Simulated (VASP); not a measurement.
# TiAs (P1) in VASP: single point with PBE

Aim: the single point of TiAs with PBE.

Everything below comes from runs of VASP 6.6.1. Logs are shortened: lines on timing, memory, paths and dates and some standing lists are left out, and cuts for length are marked.

## Step 1: The cell of the first run

The typed cell holds 2 atoms: a = 3.195 Å, b = 3.195 Å, c = 3.195 Å, α = 90.00°, β = 90.00°, γ = 90.00°.

## Step 2: Single point, PBE (atoms moved at random)

File INCAR:

```
SYSTEM = TiAs
PREC = Accurate
ENCUT = 500
EDIFF = 1E-6
ISMEAR = -1
SIGMA = 0.05
LREAL = .False.
LASPH = .True.
NELM = 120
ALGO = Normal
ISIF = 2
LWAVE = .False.
LCHARG = .True.
GGA = PE
LELF = .True.
LVHAR = .True.
NBANDS = 16
GGA_COMPAT = .False.
```

File KPOINTS:

```
regular mesh
0
Gamma
  8 8 8
  0 0 0
```

File POSCAR:

```
TiAs
1.0
    3.1946100000      0.0000000000      0.0000000000
    0.0000000000      3.1946100000      0.0000000000
    0.0000000000      0.0000000000      3.1946100000
Ti As
1 1
Direct
    0.5106480000      0.4955630000      0.5096390000
   -0.0016970000     -0.0121460000     -0.0050980000
```

Potentials or basis: VASP PAW PBE potentials, release 64 (Ti_sv, As).

Started as:

```console
$ cat potpaw_PBE.64/Ti_sv/POTCAR potpaw_PBE.64/As/POTCAR > POTCAR
$ mpirun -np 1 vasp_std > vasp.out
```

OUTCAR:

```text
SYSTEM = TiAs
   PREC = Accurate
   ENCUT = 500
   EDIFF = 1E-6
   ISMEAR = -1
   LREAL = .False.
   LASPH = .True.
   NELM = 120
   ISIF = 2
   GGA = PE

 ion  position               nearest neighbor table
   1  0.511  0.496  0.510-   2 2.70   2 2.73   2 2.75   2 2.76   2 2.78   2 2.79   2 2.80   2 2.83

   2  0.998  0.988  0.995-   1 2.70   1 2.73   1 2.75   1 2.76   1 2.78   1 2.79   1 2.80   1 2.83

  LATTYP: Found a simple cubic cell.
 ALAT       =     3.1946100000

  Lattice vectors:

 A1 = (   3.1946100000,   0.0000000000,   0.0000000000)
 A2 = (   0.0000000000,   3.1946100000,   0.0000000000)
 A3 = (   0.0000000000,   0.0000000000,   3.1946100000)

Analysis of symmetry for initial positions (statically):
=====================================================================
 Subroutine PRICEL returns:
 Original cell was already a primitive cell.

 Routine SETGRP: Setting up the symmetry group for a
 simple cubic supercell.

 Subroutine GETGRP returns: Found  1 space group operations
 (whereof  1 operations were pure point group operations)
 out of a pool of 48 trial point group operations.

The static configuration has the point symmetry C_1 .

Analysis of symmetry for dynamics (positions and initial velocities):
=====================================================================
 Subroutine PRICEL returns:
 Original cell was already a primitive cell.

 Routine SETGRP: Setting up the symmetry group for a
 simple cubic supercell.

 Subroutine GETGRP returns: Found  1 space group operations
 (whereof  1 operations were pure point group operations)
 out of a pool of 48 trial point group operations.

The dynamic configuration has the point symmetry C_1 .

 Subroutine INISYM returns: Found  1 space group operations
 (whereof  1 operations are pure point group operations),
 and found     1 'primitive' translations

----------------------------------------------------------------------------------------

                                     Primitive cell

  volume of cell :      32.6027

  direct lattice vectors                    reciprocal lattice vectors
     3.194610000  0.000000000  0.000000000     0.313027255  0.000000000  0.000000000
     0.000000000  3.194610000  0.000000000     0.000000000  0.313027255  0.000000000
     0.000000000  0.000000000  3.194610000     0.000000000  0.000000000  0.313027255

  length of vectors
     3.194610000  3.194610000  3.194610000     0.313027255  0.313027255  0.313027255

  position of ions in fractional coordinates (direct lattice)
     0.510648000  0.495563000  0.509639000
     0.998303000  0.987854000  0.994902000

  ion indices of the primitive-cell ions
   primitive index   ion index
                 1           1
                 2           2

----------------------------------------------------------------------------------------

 KPOINTS: regular mesh

Automatic generation of k-mesh.
 Grid dimensions read from file:
 generate k-points for:    8    8    8

 Generating k-lattice:

  Cartesian coordinates                     Fractional coordinates (reciprocal lattice)
     0.039128407  0.000000000  0.000000000     0.125000000  0.000000000  0.000000000
     0.000000000  0.039128407  0.000000000     0.000000000  0.125000000  0.000000000
     0.000000000  0.000000000  0.039128407     0.000000000  0.000000000  0.125000000

  Length of vectors
     0.039128407  0.039128407  0.039128407

  Shift w.r.t. Gamma in fractional coordinates (k-lattice)
     0.000000000  0.000000000  0.000000000

 Subroutine IBZKPT returns following result:
 ===========================================

 Found    260 irreducible k-points:

 Following reciprocal coordinates:
            Coordinates               Weight
  0.000000  0.000000  0.000000      1.000000
  0.125000  0.000000  0.000000      2.000000
  0.000000  0.125000  0.000000      2.000000
  0.000000  0.000000  0.125000      2.000000
  0.250000  0.000000  0.000000      2.000000
  0.000000  0.250000  0.000000      2.000000
[... 16 lines left out ...]
 -0.125000  0.250000  0.000000      2.000000
 -0.250000  0.000000  0.125000      2.000000
 [... further k-points ...]
   k-points           NKPTS =    260   k-points in BZ     NKDIM =    260   number of bands    NBANDS=     16
   number of dos      NEDOS =    301   number of ions     NIONS =      2
   total plane-waves  NPLWV =  13824
   dimension x,y,z NGX =    24 NGY =   24 NGZ =   24
   dimension x,y,z NGXF=    48 NGYF=   48 NGZF=   48
   ions per type =               1   1
   NGX,Y,Z   is equivalent  to a cutoff of  12.49, 12.49, 12.49 a.u.
   NGXF,Y,Z  is equivalent  to a cutoff of  24.98, 24.98, 24.98 a.u.
 SYSTEM =  TiAs
   PREC   = accura    normal or accurate (medium, high low for compatibility)
   ISTART =      0    job   : 0-new  1-cont  2-samecut
   ICHARG =      2    charge: 1-file 2-atom 10-const
   ISPIN  =      1    spin polarized calculation?
   LNONCOLLINEAR =      F non collinear calculations
   LSORBIT =      F    spin-orbit coupling
   LASPH  =      T    aspherical Exc in radial PAW
   ENCUT  =  500.0 eV  36.75 Ry    6.06 a.u.   5.82  5.82  5.82*2*pi/ulx,y,z
   NELM   =    120;   NELMIN=  2; NELMDL= -5     # of ELM steps
   EDIFF  = 0.1E-05   stopping-criterion for ELM
   LREAL  =      F    real-space projection
   EDIFFG = 0.1E-04   stopping-criterion for IOM
   NSW    =      0    number of steps for IOM
   IBRION =     -1    ionic relax: 0-MD 1-quasi-New 2-CG
   NFREE  =      0    steps in history (QN), initial steepest desc. (CG)
   ISIF   =      2    stress and relaxation
   ISYM   =      2    0-nonsym 1-usesym 2-fastsym
   POTIM  = 0.5000    time-step for ionic-motion
   TEBEG  =    0.0;   TEEND  =   0.0 temperature during run
   PSTRESS=    0.0 pullay stress
   NELECT =      17.0000    total number of electrons
   NUPDOWN=      -1.0000    fix difference up-down
   EMIN   =  10.00;   EMAX   =-10.00  energy-range for DOS
   EFERMI =   0.00;   METHOD = LEGACY
   ISMEAR =    -1;   SIGMA  =   0.05  broadening in eV -4-tet -1-fermi 0-gaus
   EFERMI_NEDOS =   21; number of points for ismear=-14 and -15
   IALGO  =     38    algorithm
   IMIX   =      4    mixing-type and parameters
     AMIX     =   0.40;   BMIX     =  1.00
     AMIX_MAG =   1.60;   BMIX_MAG =  1.00
  volume/ion in A,a.u.               =      16.30       110.01
  Fermi-wavevector in a.u.,A,eV,Ry     =   1.317670  2.490035 23.623169  1.736254
  Thomas-Fermi vector in A             =   2.447694
   LORBIT       =      0    0 simple, 1 ext, 2 COOP (PROOUT), +10 PAW based schemes
   GGA     = PE    functional components
   LHFCALC =     F    Hartree Fock is set to
   AEXX    =    0.0000 exact exchange contribution
   IVDW    =     0    specifies the selected vdW correction
   LEPSILON=     F    determine dielectric tensor
   LRPA    =     F    only Hartree local field effects (RPA)
 non-spin polarized calculation
  energy-cutoff  :      500.00
  volume of cell :       32.60
 maximum number of plane-waves:       852
   NGX = 11   NGY = 11   NGZ = 11

 number of electron      17.0000005 magnetization

 Free energy of the ion-electron system (eV)
  ---------------------------------------------------
  ext. energy  EPLUGINS =         0.00000000
  ---------------------------------------------------
  free energy    TOTEN  =       -13.65044926 eV

  energy without entropy =      -13.63109845  energy(sigma->0) =      -13.64077385

 E-fermi :   8.5357     XC(G=0): -11.6033

 val. band max:        8.5356956262   @ k =  -0.1250   0.3750   0.5000
 cond. band min:       8.5364965024   @ k =   0.5000   0.3750   0.1250
 fundamental gap:      0.0008008762
 Fermi energy:         8.5357461438

 k-point     1 :       0.0000    0.0000    0.0000
  band No.  band energies     occupation
      1     -48.3538      2.00000
      2     -24.5602      2.00000
      3     -24.5594      2.00000
      4     -24.5586      2.00000
      5      -4.7622      2.00000
      6       7.2541      2.00000
[... 8 lines left out ...]
     15      17.6596      0.00000
     16      17.6701      0.00000

 k-point     2 :       0.1250    0.0000    0.0000
  band No.  band energies     occupation
      1     -48.3518      2.00000
      2     -24.5842      2.00000
      3     -24.5575      2.00000
      4     -24.5565      2.00000
      5      -4.5599      2.00000
      6       6.4089      2.00000
[... 8 lines left out ...]
     15      17.3685      0.00000
     16      18.4700      0.00000

 k-point     3 :       0.0000    0.1250    0.0000
  band No.  band energies     occupation
      1     -48.3518      2.00000
      2     -24.5837      2.00000
      3     -24.5578      2.00000
      4     -24.5567      2.00000
      5      -4.5599      2.00000
      6       6.4114      2.00000
[... 8 lines left out ...]
     15      17.3632      0.00000
     16      18.4770      0.00000

 k-point     4 :       0.0000    0.0000    0.1250
  band No.  band energies     occupation
      1     -48.3518      2.00000
      2     -24.5845      2.00000
      3     -24.5572      2.00000
      4     -24.5564      2.00000
      5      -4.5600      2.00000
      6       6.4071      2.00000
[... 8 lines left out ...]
     15      17.3723      0.00000
     16      18.4652      0.00000

 k-point     5 :       0.2500    0.0000    0.0000
  band No.  band energies     occupation
      1     -48.3469      2.00000
      2     -24.6434      2.00000
      3     -24.5517      2.00000
      4     -24.5506      2.00000
      5      -3.9933      2.00000
      6       4.4693      2.00000
[... 8 lines left out ...]
     15      16.6381      0.00000
     16      20.7795      0.00000

 k-point     6 :       0.0000    0.2500    0.0000
  band No.  band energies     occupation
      1     -48.3469      2.00000
      2     -24.6429      2.00000
      3     -24.5520      2.00000
      4     -24.5509      2.00000
      5      -3.9932      2.00000
      6       4.4699      2.00000
[... 8 lines left out ...]
     15      16.6337      0.00000
     16      20.7847      0.00000

 k-point     7 :       0.0000    0.0000    0.2500
  band No.  band energies     occupation
      1     -48.3469      2.00000
      2     -24.6437      2.00000
      3     -24.5514      2.00000
      4     -24.5506      2.00000
      5      -3.9934      2.00000
      6       4.4689      2.00000
[... 8 lines left out ...]
     15      16.6412      0.00000
     16      20.7759      0.00000

 k-point     8 :       0.3750    0.0000    0.0000
  band No.  band energies     occupation
      1     -48.3419      2.00000
      2     -24.7020      2.00000
      3     -24.5460      2.00000
      4     -24.5449      2.00000
      5      -3.2346      2.00000
      6       2.6731      2.00000
[... 8 lines left out ...]
     15      15.9046      0.00000
     16      19.1653      0.00000

 k-point     9 :       0.0000    0.3750    0.0000
  band No.  band energies     occupation
      1     -48.3419      2.00000
      2     -24.7016      2.00000
      3     -24.5463      2.00000
      4     -24.5451      2.00000
      5      -3.2344      2.00000
      6       2.6732      2.00000
[... 8 lines left out ...]
     15      15.9068      0.00000
     16      19.1634      0.00000
[... 172 lines left out ...]
 k-point    19 :       0.0000   -0.1250    0.1250
  band No.  band energies     occupation
      1     -48.3498      2.00000
      2     -24.5835      2.00000
      3     -24.5794      2.00000
      4     -24.5547      2.00000
      5      -4.3645      2.00000
      6       6.4313      2.00000
[... 8 lines left out ...]
     15      17.8763      0.00000
     16      18.5908      0.00000

 k-point    20 :       0.2500    0.1250    0.0000
  band No.  band energies     occupation
      1     -48.3449      2.00000
      2     -24.6402      2.00000
      3     -24.5746      2.00000
      4     -24.5495      2.00000
      5      -3.8187      2.00000
      6       4.6162      2.00000
[... 8 lines left out ...]
     15      17.8006      0.00000
     16      19.4150      0.00000

 k-point    21 :       0.0000    0.2500    0.1250
  band No.  band energies     occupation
      1     -48.3449      2.00000
      2     -24.6398      2.00000
      3     -24.5755      2.00000
      4     -24.5491      2.00000
      5      -3.8186      2.00000
      6       4.6167      2.00000
[... 8 lines left out ...]
     15      17.7823      0.00000
     16      19.4347      0.00000

 k-point    22 :       0.1250    0.0000    0.2500
  band No.  band energies     occupation
      1     -48.3449      2.00000
      2     -24.6405      2.00000
      3     -24.5751      2.00000
      4     -24.5486      2.00000
      5      -3.8187      2.00000
      6       4.6159      2.00000
[... 8 lines left out ...]
     15      17.7801      0.00000
     16      19.4272      0.00000

 k-point    23 :      -0.1250    0.2500    0.0000
  band No.  band energies     occupation
      1     -48.3449      2.00000
      2     -24.6398      2.00000
      3     -24.5751      2.00000
      4     -24.5494      2.00000
      5      -3.8187      2.00000
      6       4.6169      2.00000
[... 8 lines left out ...]
     15      17.8101      0.00000
     16      19.4146      0.00000

 k-point    24 :      -0.2500    0.0000    0.1250
  band No.  band energies     occupation
      1     -48.3449      2.00000
      2     -24.6403      2.00000
      3     -24.5754      2.00000
      4     -24.5486      2.00000
      5      -3.8189      2.00000
      6       4.6165      2.00000
[... 8 lines left out ...]
     15      17.8091      0.00000
     16      19.4116      0.00000

 [... further k-points ...]

------------------------ aborting loop because EDIFF is reached ----------------------------------------

  FORCE on cell =-STRESS in cart. coord.  units (eV):
  Direction    XX          YY          ZZ          XY          YZ          ZX
  --------------------------------------------------------------------------------------
  -------------------------------------------------------------------------------------
  Total        0.0327061      0.0475868      0.0233092      0.0232653      0.0277080      0.0442348
  in kB        1.6072596      2.3385326      1.1454696      1.1433144      1.3616414      2.1738098
  external PRESSURE =       1.6970872 kB  Pullay stress =       0.0000000 kB

 VOLUME and BASIS-vectors are now :
 -----------------------------------------------------------------------------
  energy-cutoff  :      500.00
  volume of cell :       32.60
      direct lattice vectors                 reciprocal lattice vectors
     3.194610000  0.000000000  0.000000000     0.313027255  0.000000000  0.000000000
     0.000000000  3.194610000  0.000000000     0.000000000  0.313027255  0.000000000
     0.000000000  0.000000000  3.194610000     0.000000000  0.000000000  0.313027255

 POSITION                                       TOTAL-FORCE (eV/Angst)
 -----------------------------------------------------------------------------------
      1.63132      1.58313      1.62810        -0.129289     -0.081298     -0.153701
      3.18919      3.15581      3.17832         0.129289      0.081298      0.153701
 -----------------------------------------------------------------------------------
    total drift:                                0.000016     -0.000132      0.000061

  FREE ENERGIE OF THE ION-ELECTRON SYSTEM (eV)
  ---------------------------------------------------
  free  energy   TOTEN  =       -13.6504492553 eV

  energy  without entropy=      -13.6310984502  energy(sigma->0) =      -13.64077385
```

It took 2.2 min on 1 thread of Intel Xeon 8259CL, shared host; peak memory 0.25 GiB.

What came out:

```
Free energy   : -13.6504 eV
Pressure      : 0.2 GPa
Largest force : 0.217 eV/Å
```

Forces in eV/Å, atoms in the order of the input:
```
Ti  -0.129 -0.081 -0.154
As   0.129  0.081  0.154
```

Stress tensor (GPa, compression positive):
```
0.16 0.11 0.22
0.11 0.23 0.14
0.22 0.14 0.11
```

Levels at points of the mesh, in eV from the Fermi level:
```tsv
k point	band 5	band 6	band 7	band 8	band 9	band 10	band 11	band 12	band 13	band 14
(0.00, 0.00, 0.00)	-13.30	-1.28	-1.27	0.73	0.75	0.78	1.84	1.85	1.86	5.58
(0.50, 0.00, 0.00)	-11.34	-6.66	-0.99	-0.98	-0.49	1.99	2.70	5.45	5.51	7.09
(0.00, 0.50, 0.00)	-11.34	-6.66	-0.99	-0.98	-0.49	1.99	2.70	5.44	5.50	7.10
(0.00, 0.00, 0.50)	-11.34	-6.66	-0.99	-0.98	-0.49	1.99	2.71	5.47	5.51	7.08
(0.50, 0.50, 0.00)	-10.38	-4.34	-4.34	-1.27	0.80	0.82	2.12	2.72	3.04	4.76
(0.00, 0.50, 0.50)	-10.38	-4.34	-4.34	-1.27	0.79	0.81	2.13	2.72	3.04	4.76
(0.50, 0.00, 0.50)	-10.37	-4.34	-4.33	-1.27	0.78	0.81	2.14	2.72	3.03	4.76
(0.50, 0.50, 0.50)	-8.33	-4.78	-4.78	-4.76	2.78	2.78	3.15	3.16	3.17	4.90
```

Caveat: the cell differs from its parent crystal (atoms moved at random).
